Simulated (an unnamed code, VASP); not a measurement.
## One calculation of Hf3WSe2 (an interface model), two programs

```
Hf Se W
1.0
     3.24044    0.00000    0.00000
    -1.62022    2.80630    0.00000
     0.00000    0.00000   25.19026
Hf Se W
3 2 1
Direct
  0.66667 0.33333 0.27789
  0.33333 0.66667 0.36917
  0.66667 0.33333 0.46555
  0.33333 0.66667 0.54433
  0.33333 0.66667 0.68097
  0.66667 0.33333 0.61436
```

Alike in both runs: functional PBEsol; dispersion D3(BJ); k mesh 12 × 12 × 1; occupations methfessel-paxton of order 1, width 0.1 eV; no spin polarisation.

The unnamed code relaxed the structure, and its values are those at the end. VASP's run is a single point on that final structure, the one shown.

|  | VASP | unnamed code |
| --- | --- | --- |
| version | VASP 6.6.1 | unnamed code |
| potentials or method | VASP PAW PBE potentials, release 64 (Hf_pv, Se, W_sv) | scalar-relativistic, plane waves, PAW |
| plane-wave cutoff (eV) | 520 | 420 |
| valence electrons in the cell | 56 | 124 |

|  | VASP | unnamed code | unnamed code less VASP |
| --- | --- | --- | --- |
| gap on the k mesh at the Fermi level (eV) | none | none | - |
| rms of the force components (eV/Å) | 0.025 | 0.005 | -0.0195 |

A gap of «none» marks a metal or a gap that the smearing closes. The two sets of potentials don't hold the same shells in valence. The unnamed code warned: «pseudo_functional_mismatch».

Caveats: the PAW data sets were made with another functional, which shifts forces and pressure a little (VASP). The runs have no spin-orbit coupling, so splittings on Hf, W are missing.

How long it took:

|  | unnamed code | VASP |
| --- | --- | --- |
| wall time | 48 s | not given |
| run on | 4 threads | 1 core |
| processor | Arm Neoverse V2 | Intel Xeon 6975P-C (Granite Rapids) |
| launch command | `dft run input.yaml --threads 4 --pin off --max-ram 10240MiB --backend cpu --events-out ev --progress --plain --runs-dir out` | `mpirun -np 1 vasp_std > vasp.out` |

Each time is that of a single run on a shared host, so it is rough. The unnamed code's time covers its whole relaxation, of 3 steps. The unnamed code was a development build.
